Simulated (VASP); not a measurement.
Output of a VASP run:

OSZICAR:
```
       N       E                     dE             d eps       ncg     rms          rms(c)
DAV:   1     0.386635057350E+02    0.38664E+02   -0.78884E+03 11737   0.133E+03
DAV:   2    -0.670043412129E+01   -0.45364E+02   -0.44152E+02 10738   0.664E+02
DAV:   3    -0.877284858384E+01   -0.20724E+01   -0.19775E+01 10719   0.598E+01
DAV:   4    -0.888851292451E+01   -0.11566E+00   -0.10671E+00 11730   0.107E+01
DAV:   5    -0.889215814711E+01   -0.36452E-02   -0.36189E-02 10724   0.198E+00    0.253E+01
DAV:   6    -0.887849910730E+01    0.13659E-01   -0.36017E-02 10635   0.428E+00    0.150E+01
DAV:   7    -0.888495574954E+01   -0.64566E-02   -0.66381E-02 10132   0.562E+00    0.392E-01
DAV:   8    -0.888482114593E+01    0.13460E-03   -0.46960E-03 10531   0.985E-01    0.999E-02
DAV:   9    -0.888483142052E+01   -0.10275E-04   -0.19992E-04 11030   0.222E-01    0.297E-02
DAV:  10    -0.888482717521E+01    0.42453E-05   -0.18214E-05 10970   0.685E-02    0.304E-02
DAV:  11    -0.888482760168E+01   -0.42647E-06   -0.61714E-07  6392   0.145E-02
   1 F= -.88848276E+01 E0= -.88852557E+01  d E =0.128431E-02
```

**OUTCAR**
```
------------------------ aborting loop because EDIFF is reached ----------------------------------------
  FORCE on cell =-STRESS in cart. coord.  units (eV):
  Direction    XX          YY          ZZ          XY          YZ          ZX
  --------------------------------------------------------------------------------------
  Total        0.1473353      0.7395762     -0.7099387     -0.0726033      0.0000000      0.0000000
  in kB        4.0202347     20.1802887    -19.3715925     -1.9810755      0.0000000      0.0000000
  external PRESSURE =       1.6096436 kB  Pullay stress =       0.0000000 kB
  volume of cell :       58.72
      direct lattice vectors                 reciprocal lattice vectors
     1.752627000 -2.967781000  0.000000000     0.285286031 -0.168476043  0.000000000
     1.752627000  2.967781000  0.000000000     0.285286031  0.168476043  0.000000000
     0.000000000  0.000000000  5.644361000     0.000000000  0.000000000  0.177167973
 POSITION                                       TOTAL-FORCE (eV/Angst)
 -----------------------------------------------------------------------------------
      1.75263      0.98926      1.41109         0.099162      0.019009      0.000000
      1.81937     -0.98926      4.23327        -0.099162     -0.019009      0.000000
 -----------------------------------------------------------------------------------
    total drift:                               -0.000006     -0.000000     -0.000000
  FREE ENERGIE OF THE ION-ELECTRON SYSTEM (eV)
  ---------------------------------------------------
  free  energy   TOTEN  =        -8.8848276017 eV

  energy  without entropy=       -8.8861119077  energy(sigma->0) =       -8.88525570
```
(Selected blocks of OUTCAR.)

### POSCAR
```
Lu
1
    1.7526270000    -2.9677810000     0.0000000000
    1.7526270000     2.9677810000     0.0000000000
    0.0000000000     0.0000000000     5.6443610000
Lu
2
Direct
  0.3333330000   0.6666670000   0.2500000000
  0.6857080000   0.3523740000   0.7500000000
```

Problem. Reconstruct the remaining input files.

Solution. This is not unique; one that fits is the input of the run itself, PBE GGA, plane waves, VASP's PBE PAW potentials (set 64).

### INCAR
```
ALGO = Normal
EDIFF = 1E-6
ENCUT = 400
GGA = PE
ISIF = 2
ISMEAR = 1
LASPH = .True.
LCHARG = .False.
LMAXMIX = 6
LREAL = .False.
LWAVE = .False.
NELM = 100
PREC = Accurate
SIGMA = 0.1
SYSTEM = Lu
```

**KPOINTS**
```
K-points
0
G
 11 11 6
```

POTCAR, in this order: Lu_3 (PBE.64 set). Program: vasp_std.

The compound is Lu in the hcp structure. The cell was not relaxed at this level, atoms are displaced from their ideal sites.
